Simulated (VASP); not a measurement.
# CS2 in VASP: molecular dynamics with PBE+D3(BJ)

Aim: the molecular dynamics of CS2 with PBE+D3(BJ).

Everything below comes from runs of VASP 6.6.1. Logs are shortened: lines on timing, memory, paths and dates and some standing lists are left out, and cuts for length are marked.

## Step 1: The cell of the first run

The cell holds an amorphous packing of atoms, 24 atoms: a = 9.283 Å, b = 9.283 Å, c = 9.283 Å, α = 90.00°, β = 90.00°, γ = 90.00°.

## Step 2: Molecular dynamics, PBE+D3(BJ)

The input, INCAR:

```
SYSTEM = CS2
  PREC = Accurate
  ENCUT = 520
  EDIFF = 1E-5
  ISMEAR = -1
  SIGMA = 0.02
  LREAL = Auto
  LASPH = .True.
  NELM = 100
  ALGO = Normal
  ISIF = 2
  LWAVE = .False.
  LCHARG = .False.
  GGA = PE
  IVDW = 12
  IBRION = 0
  NSW = 40
  POTIM = 1.5
  TEBEG = 1500.0
  TEEND = 1500.0
  ISYM = 0
  NELMIN = 4
  RANDOM_SEED = 624095 0 0
  MDALGO = 3
  LANGEVIN_GAMMA = 20 20
```

The input, KPOINTS:

```
regular mesh
0
Gamma
  1 1 1
  0 0 0
```

The input, POSCAR:

```
CS2
1.0
    9.2831780000      0.0000000000      0.0000000000
    0.0000000000      9.2831780000      0.0000000000
    0.0000000000      0.0000000000      9.2831780000
S C
16 8
Direct
    0.1299203800      0.8036444600      0.3898036000
    0.1058475000      1.0507181200      0.1606012800
    0.8052709400      0.8150306300      0.9871782300
    1.0706806000      0.7229462000      0.8039463700
    0.4533984700      0.2855808400      0.0524637500
    0.5844364300      0.5325092800      0.2418643700
    0.1166352200      0.4399435700      0.2596228900
   -0.0921552500      0.3769593800      0.0021314100
    0.8251063900      0.1066425600      0.6946267300
    0.7793901200      0.1771804800      0.3672493300
    0.6866216600      0.5592777900      0.6526671500
    0.3593050700      0.4932085700      0.6112123000
    0.4172523600      0.7677862800     -0.0881847100
    0.5076055400      0.9226456400      0.1973642700
    0.4510972600      0.0713987800      0.5766833200
    0.1846104900      0.1316363800      0.7735689200
    0.1169186900      0.9277931500      0.2757890800
    0.9379891200      0.7687304300      0.8959011500
    0.5189147400      0.4095814300      0.1466420000
    0.0122318300      0.4088003300      0.1309254300
    0.8032458900      0.1424812900      0.5307327400
    0.5230848300      0.5266720900      0.6314220800
    0.4614892900      0.8449181600      0.0548634600
    0.3181190300      0.1009302600      0.6754844400
```

Potentials or basis: VASP PAW PBE potentials, release 64 (S, C).

Started as:

```
$ cat potpaw_PBE.64/S/POTCAR potpaw_PBE.64/C/POTCAR > POTCAR
$ mpirun -np 1 vasp_gam > vasp.out
```

OUTCAR:

```text
SYSTEM = CS2
   PREC = Accurate
   ENCUT = 520
   EDIFF = 1E-5
   ISMEAR = -1
   LREAL = Auto
   LASPH = .True.
   NELM = 100
   ISIF = 2
   GGA = PE
   IVDW = 12
   IBRION = 0
   NSW = 40
   POTIM = 1.5
   TEBEG = 1500.0
   ISYM = 0
   NELMIN = 4
 IVDW          = 12

 ion  position               nearest neighbor table
   1  0.130  0.804  0.390-  17 1.57
   2  0.106  0.051  0.161-  17 1.57
   3  0.805  0.815  0.987-  18 1.56
   4  0.071  0.723  0.804-  18 1.56
   5  0.453  0.286  0.052-  19 1.57
   6  0.584  0.533  0.242-  19 1.57
[... 8 lines left out ...]
  15  0.451  0.071  0.577-  24 1.56
  16  0.185  0.132  0.774-  24 1.56
  17  0.117  0.928  0.276-   2 1.57   1 1.57
  18  0.938  0.769  0.896-   3 1.56   4 1.56
  19  0.519  0.410  0.147-   6 1.57   5 1.57
  20  0.012  0.409  0.131-   7 1.57   8 1.57
  21  0.803  0.142  0.531-  10 1.57   9 1.57
  22  0.523  0.527  0.631-  11 1.56  12 1.56
  23  0.461  0.845  0.055-  13 1.56  14 1.57
  24  0.318  0.101  0.675-  15 1.56  16 1.56

IMPORTANT INFORMATION: All symmetrisations will be switched off!
NOSYMM: (Re-)initialisation of all symmetry stuff for point group C_1.

----------------------------------------------------------------------------------------

                                     Primitive cell

  volume of cell :     800.0001

  direct lattice vectors                    reciprocal lattice vectors
     9.283178000  0.000000000  0.000000000     0.107721731  0.000000000  0.000000000
     0.000000000  9.283178000  0.000000000     0.000000000  0.107721731  0.000000000
     0.000000000  0.000000000  9.283178000     0.000000000  0.000000000  0.107721731

  length of vectors
     9.283178000  9.283178000  9.283178000     0.107721731  0.107721731  0.107721731

  position of ions in fractional coordinates (direct lattice)
     0.129920380  0.803644460  0.389803600
     0.105847500  0.050718120  0.160601280
     0.805270940  0.815030630  0.987178230
     0.070680600  0.722946200  0.803946370
     0.453398470  0.285580840  0.052463750
     0.584436430  0.532509280  0.241864370
[... 16 lines left out ...]
     0.461489290  0.844918160  0.054863460
     0.318119030  0.100930260  0.675484440

  ion indices of the primitive-cell ions
   primitive index   ion index
                 1           1
                 2           2
                 3           3
                 4           4
                 5           5
                 6           6
[... 16 lines left out ...]
                23          23
                24          24

----------------------------------------------------------------------------------------

 KPOINTS: regular mesh

Automatic generation of k-mesh.
 Grid dimensions read from file:
 generate k-points for:    1    1    1

 Generating k-lattice:

  Cartesian coordinates                     Fractional coordinates (reciprocal lattice)
     0.107721731  0.000000000  0.000000000     1.000000000  0.000000000  0.000000000
     0.000000000  0.107721731  0.000000000     0.000000000  1.000000000  0.000000000
     0.000000000  0.000000000  0.107721731     0.000000000  0.000000000  1.000000000

  Length of vectors
     0.107721731  0.107721731  0.107721731

  Shift w.r.t. Gamma in fractional coordinates (k-lattice)
     0.000000000  0.000000000  0.000000000

 Subroutine IBZKPT returns following result:
 ===========================================

 Found      1 irreducible k-points:

 Following reciprocal coordinates:
            Coordinates               Weight
  0.000000  0.000000  0.000000      1.000000
   k-points           NKPTS =      1   k-points in BZ     NKDIM =      1   number of bands    NBANDS=     77
   number of dos      NEDOS =    301   number of ions     NIONS =     24
   total plane-waves  NPLWV = 343000
   dimension x,y,z NGX =    70 NGY =   70 NGZ =   70
   dimension x,y,z NGXF=   140 NGYF=  140 NGZF=  140
   ions per type =              16   8
   NGX,Y,Z   is equivalent  to a cutoff of  12.54, 12.54, 12.54 a.u.
   NGXF,Y,Z  is equivalent  to a cutoff of  25.07, 25.07, 25.07 a.u.
 SYSTEM =  CS2
   PREC   = accura    normal or accurate (medium, high low for compatibility)
   ISTART =      0    job   : 0-new  1-cont  2-samecut
   ICHARG =      2    charge: 1-file 2-atom 10-const
   ISPIN  =      1    spin polarized calculation?
   LNONCOLLINEAR =      F non collinear calculations
   LSORBIT =      F    spin-orbit coupling
   LASPH  =      T    aspherical Exc in radial PAW
   ENCUT  =  520.0 eV  38.22 Ry    6.18 a.u.  17.26 17.26 17.26*2*pi/ulx,y,z
   NELM   =    100;   NELMIN=  4; NELMDL= -5     # of ELM steps
   EDIFF  = 0.1E-04   stopping-criterion for ELM
   LREAL  =      T    real-space projection
   EDIFFG = 0.1E-03   stopping-criterion for IOM
   NSW    =     40    number of steps for IOM
   IBRION =      0    ionic relax: 0-MD 1-quasi-New 2-CG
   NFREE  =      0    steps in history (QN), initial steepest desc. (CG)
   ISIF   =      2    stress and relaxation
   ISYM   =      0    0-nonsym 1-usesym 2-fastsym
   POTIM  = 1.5000    time-step for ionic-motion
   TEBEG  = 1500.0;   TEEND  =1500.0 temperature during run
   PSTRESS=    0.0 pullay stress
   NELECT =     128.0000    total number of electrons
   NUPDOWN=      -1.0000    fix difference up-down
   EMIN   =  10.00;   EMAX   =-10.00  energy-range for DOS
   EFERMI =   0.00;   METHOD = LEGACY
   ISMEAR =    -1;   SIGMA  =   0.02  broadening in eV -4-tet -1-fermi 0-gaus
   EFERMI_NEDOS =   21; number of points for ismear=-14 and -15
   IALGO  =     38    algorithm
   IMIX   =      4    mixing-type and parameters
     AMIX     =   0.40;   BMIX     =  1.00
     AMIX_MAG =   1.60;   BMIX_MAG =  1.00
  volume/ion in A,a.u.               =      33.33       224.94
  Fermi-wavevector in a.u.,A,eV,Ry     =   0.888754  1.679501 10.747015  0.789883
  Thomas-Fermi vector in A             =   2.010225
   LORBIT       =      0    0 simple, 1 ext, 2 COOP (PROOUT), +10 PAW based schemes
   GGA     = PE    functional components
   LHFCALC =     F    Hartree Fock is set to
   AEXX    =    0.0000 exact exchange contribution
   IVDW    =    12    specifies the selected vdW correction
   LEPSILON=     F    determine dielectric tensor
   LRPA    =     F    only Hartree local field effects (RPA)
 molecular dynamics for ions
 non-spin polarized calculation
  energy-cutoff  :      520.00
  volume of cell :      800.00
 maximum number of plane-waves:     10780
 NGX is ok and might be reduce to    70
   NGX = 35   NGY = 35   NGZ = 35

--------------------------------------- Ionic step        1  -------------------------------------------

 number of electron     127.9999997 magnetization

 Free energy of the ion-electron system (eV)
  ---------------------------------------------------
  ext. energy  EPLUGINS =         0.00000000
  ---------------------------------------------------
  free energy    TOTEN  =      -133.33016124 eV

  energy without entropy =     -133.33016124  energy(sigma->0) =     -133.33016124

------------------------ aborting loop because EDIFF is reached ----------------------------------------

 Edisp (eV)   -2.87341

 E8    (eV) :    -0.9633

  FORCE on cell =-STRESS in cart. coord.  units (eV):
  Direction    XX          YY          ZZ          XY          YZ          ZX
  --------------------------------------------------------------------------------------
  -------------------------------------------------------------------------------------
  Total      -4.63596    -4.73587    -7.62310    -0.62525    -0.07115    -1.52054
  in kB      -9.28454    -9.48464   -15.26695    -1.25220    -0.14250    -3.04522
  external pressure =      -11.35 kB  Pullay stress =        0.00 kB
[... 189 lines left out ...]
  ENERGY OF THE ELECTRON-ION-THERMOSTAT SYSTEM (eV)
  ---------------------------------------------------
% ion-electron   TOTEN  =      -135.654291  see above
  kinetic energy EKIN   =         4.022838
  kin. lattice  EKIN_LAT=         0.000000  (temperature 1296.74 K)
  nose potential ES     =         0.000000
  nose kinetic   EPS    =         0.000000
  ---------------------------------------------------
  total energy   ETOTAL =      -131.631454 eV

[... ionic steps 4 to 37 ...]

--------------------------------------- Ionic step       38  -------------------------------------------

 number of electron     128.0000000 magnetization

------------------------ aborting loop because EDIFF is reached ----------------------------------------

 Edisp (eV)   -2.89266

 E8    (eV) :    -0.9730
[... 125 lines left out ...]
  ENERGY OF THE ELECTRON-ION-THERMOSTAT SYSTEM (eV)
  ---------------------------------------------------
% ion-electron   TOTEN  =      -134.266517  see above
  kinetic energy EKIN   =         4.430795
  kin. lattice  EKIN_LAT=         0.000000  (temperature 1428.25 K)
  nose potential ES     =         0.000000
  nose kinetic   EPS    =         0.000000
  ---------------------------------------------------
  total energy   ETOTAL =      -129.835722 eV

--------------------------------------- Ionic step       40  -------------------------------------------

 number of electron     127.9999999 magnetization

 Free energy of the ion-electron system (eV)
  ---------------------------------------------------
  ext. energy  EPLUGINS =         0.00000000
  ---------------------------------------------------
  free energy    TOTEN  =      -131.63592165 eV

  energy without entropy =     -131.63592165  energy(sigma->0) =     -131.63592165

 E-fermi :  -1.0782     XC(G=0):  -6.4376

 val. band max:       -1.6084665445   @ k =   0.0000   0.0000   0.0000
 cond. band min:       1.3008562737   @ k =   0.0000   0.0000   0.0000
 fundamental gap:      2.9093228182
 Fermi energy:        -1.0781616431

 k-point     1 :       0.0000    0.0000    0.0000
  band No.  band energies     occupation
      1     -16.9488      2.00000
      2     -16.8692      2.00000
      3     -16.5770      2.00000
      4     -16.5064      2.00000
      5     -16.4471      2.00000
      6     -16.4349      2.00000
[... 68 lines left out ...]
     75       1.8320      0.00000
     76       1.8942      0.00000
 [bands above 76 left out]

------------------------ aborting loop because EDIFF is reached ----------------------------------------

 Edisp (eV)   -2.89274

 E8    (eV) :    -0.9730

  FORCE on cell =-STRESS in cart. coord.  units (eV):
  Direction    XX          YY          ZZ          XY          YZ          ZX
  --------------------------------------------------------------------------------------
  -------------------------------------------------------------------------------------
  Total      -4.13718    -7.50841    -8.48353    -2.42451    -3.34395    -8.99187
  in kB      -8.28563   -15.03726   -16.99015    -4.85561    -6.69700   -18.00821
  external pressure =      -13.44 kB  Pullay stress =        0.00 kB
[... 45 lines left out ...]
  ENERGY OF THE ELECTRON-ION-THERMOSTAT SYSTEM (eV)
  ---------------------------------------------------
% ion-electron   TOTEN  =      -134.528659  see above
  kinetic energy EKIN   =         4.579705
  kin. lattice  EKIN_LAT=         0.000000  (temperature 1476.25 K)
  nose potential ES     =         0.000000
  nose kinetic   EPS    =         0.000000
  ---------------------------------------------------
  total energy   ETOTAL =      -129.948954 eV
```

Run time: 21 min. Hardware: 1 thread of AMD EPYC 9R45 (Zen 5), shared host; peak memory 0.77 GiB.

What came out:

| Quantity | Value |
| --- | --- |
| Dispersion energy per atom | -0.121 eV |

Step by step:
```tsv
step	potential energy change (eV)	largest force (eV/Å)	pressure (GPa)	volume (Å³)	temperature (K)
1	0.0000	0.6531	-1.13	800.00	1437
2	0.1448	2.9276	-1.10	800.00	1384
3	0.5493	5.5317	-1.03	800.00	1297
4	0.9440	7.1940	-0.97	800.00	1178
5	1.1760	7.7914	-0.96	800.00	1103
6	1.2144	7.1543	-1.10	800.00	1028
7	1.1676	5.9143	-1.22	800.00	985
8	1.0715	4.2087	-1.19	800.00	972
9	1.0444	3.4644	-1.08	800.00	1024
10	1.1424	2.7769	-0.94	800.00	1080
11	1.3781	4.3134	-0.73	800.00	1099
12	1.6702	6.7173	-0.52	800.00	1066
13	1.9114	7.8098	-0.25	800.00	1018
14	2.0100	7.3295	-0.10	800.00	1010
15	1.9609	6.0597	-0.10	800.00	1010
16	1.7724	5.4095	-0.17	800.00	1076
17	1.6181	3.5306	-0.19	800.00	1186
18	1.6018	3.6307	-0.03	800.00	1191
19	1.7514	3.1560	0.22	800.00	1110
20	1.9726	5.7487	0.47	800.00	981
21	2.1358	7.4841	0.57	800.00	914
22	2.1049	7.3580	0.57	800.00	931
23	1.8391	5.7775	0.43	800.00	1018
24	1.5476	2.7681	0.17	800.00	1141
25	1.4561	3.1869	0.01	800.00	1165
26	1.5881	4.6028	-0.03	800.00	1121
27	1.7829	7.1569	-0.06	800.00	1105
28	1.9015	8.1590	-0.18	800.00	1176
29	1.8635	7.3287	-0.44	800.00	1283
30	1.8044	6.5515	-0.77	800.00	1300
31	1.7862	7.5494	-1.11	800.00	1274
32	1.7852	6.8807	-1.41	800.00	1265
33	1.8046	4.8695	-1.69	800.00	1317
34	1.8965	3.9068	-1.87	800.00	1335
35	2.0116	4.2480	-1.88	800.00	1283
36	2.1343	4.7014	-1.78	800.00	1275
37	2.2726	7.4910	-1.66	800.00	1332
38	2.2057	8.6832	-1.53	800.00	1360
39	1.9371	7.1706	-1.50	800.00	1428
40	1.6749	4.4333	-1.34	800.00	1476
```

Caveat: the k points lie up to 0.68 Å⁻¹ apart.
